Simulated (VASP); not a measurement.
Level of theory: PW91 GGA, VASP's PBE PAW potentials (set 64) (plane waves; VASP).

Input for VASP

POSCAR:
```
Tm
1
    1.7773936637    -3.0785362020    -0.0000000000
    1.7773936637     3.0785362020     0.0000000000
    0.0000000000    -0.0000000000     5.5022713681
Tm
2
Direct
  0.3333330000   0.6666670000   0.2500000000
  0.6666670000   0.3333330000   0.7500000000
```

KPOINTS:
```
k-points along high-symmetry lines
10
Line-mode
Reciprocal
  0.000000   0.000000   0.000000 ! GAMMA
 -0.000000   0.500000   0.000000 ! M

 -0.000000   0.500000   0.000000 ! M
 -0.333333   0.666667   0.000000 ! K

 -0.333333   0.666667   0.000000 ! K
  0.000000   0.000000   0.000000 ! GAMMA

  0.000000   0.000000   0.000000 ! GAMMA
  0.000000   0.000000   0.500000 ! A

  0.000000   0.000000   0.500000 ! A
 -0.000000   0.500000   0.500000 ! L

 -0.000000   0.500000   0.500000 ! L
 -0.333333   0.666667   0.500000 ! H

 -0.333333   0.666667   0.500000 ! H
  0.000000   0.000000   0.500000 ! A

 -0.000000   0.500000   0.500000 ! L
 -0.000000   0.500000   0.000000 ! M

 -0.333333   0.666667   0.500000 ! H
 -0.333333   0.666667   0.000000 ! K
```

**INCAR**
```
SYSTEM  =  Tm
PREC  =  Accurate; ENCUT  =  520; LREAL  =  .FALSE.
LASPH  =  .TRUE.; ICHARG  =  11
EDIFF  =  1E-7; NELM  =  100; ALGO  =  Normal
LMAXMIX  =  6
ISMEAR  =  0; SIGMA  =  0.05
GGA  =  91
LWAVE  =  .FALSE.; LCHARG  =  .FALSE.; LORBIT  =  11
```

POTCAR, in this order: Tm_3 (PBE.64 set). Program: vasp_std. Read from the step before: CHGCAR.

What VASP printed:

OSZICAR:
```
       N       E                     dE             d eps       ncg     rms          rms(c)
DAV:   1     0.660357960903E+02    0.66036E+02   -0.84826E+03  2348   0.130E+03
DAV:   2    -0.436882898558E+01   -0.70405E+02   -0.69261E+02  2403   0.402E+02
DAV:   3    -0.911790850292E+01   -0.47491E+01   -0.42545E+01  3811   0.624E+01
DAV:   4    -0.924820728868E+01   -0.13030E+00   -0.12797E+00  3802   0.891E+00
DAV:   5    -0.924968524000E+01   -0.14780E-02   -0.13347E-02  3221   0.766E-01
DAV:   6    -0.924974905073E+01   -0.63811E-04   -0.63685E-04  3814   0.151E-01
DAV:   7    -0.924974969608E+01   -0.64535E-06   -0.64498E-06  3278   0.128E-02
DAV:   8    -0.924974971245E+01   -0.16375E-07   -0.16432E-07  2746   0.212E-03
   1 F= -.92497497E+01 E0= -.92473902E+01  d E =-.471912E-02
```

### OUTCAR
```
 val. band max:        2.9714655306   @ k =   0.0000   0.3333   0.0000

 cond. band min:       2.9768626946   @ k =  -0.2593   0.5185   0.5000



 k-point     1 :       0.0000    0.0000    0.0000
  band No.  band energies     occupation
      1     -22.6911      2.00000
      2     -22.2046      2.00000
      3     -22.2046      2.00000
      4     -22.1039      2.00000
      5     -22.1039      2.00000
      6     -22.0547      2.00000
      7      -2.7677      2.00000
      8       0.6001      2.00000
      9       3.9192      0.00000
     10       4.8641      0.00000
     11       4.8641      0.00000
     12       5.3673      0.00000
     13       5.6085      0.00000

 k-point     2 :       0.0000    0.0556    0.0000
  band No.  band energies     occupation
      1     -22.6854      2.00000
      2     -22.2157      2.00000
      3     -22.2086      2.00000
      4     -22.1157      2.00000
      5     -22.1052      2.00000
      6     -22.0576      2.00000
      7      -2.6941      2.00000
      8       0.6730      2.00000
      9       3.8441      0.00000
     10       4.6511      0.00000
     11       4.9336      0.00000
     12       5.5046      0.00000
     13       5.5427      0.00000

 k-point     3 :       0.0000    0.1111    0.0000
  band No.  band energies     occupation
      1     -22.6686      2.00000
      2     -22.2475      2.00000
      3     -22.2197      2.00000
      4     -22.1494      2.00000
      5     -22.1092      2.00000
      6     -22.0663      2.00000
      7      -2.4770      2.00000
      8       0.8834      2.00000
      9       3.6361      0.00000
     10       4.2563      0.00000
     11       5.1408      0.00000
     12       5.2590      0.00000
     13       5.6914      0.00000

 k-point     4 :       0.0000    0.1667    0.0000
  band No.  band energies     occupation
      1     -22.6418      2.00000
      2     -22.2964      2.00000
      3     -22.2363      2.00000
      4     -22.2000      2.00000
...
```

The 4f electrons are frozen in the core of the lanthanide potential, so 4f levels and their magnetism are missing. Tm is a metal: the "val. band max" and "cond. band min" lines only give the levels on this path next to the Fermi level, not the edges of a gap. The density is held fixed in this step, so its total energy and stress have no physical meaning.

The crystal is elemental Tm in the hcp structure, run without spin polarization. It was relaxed first.
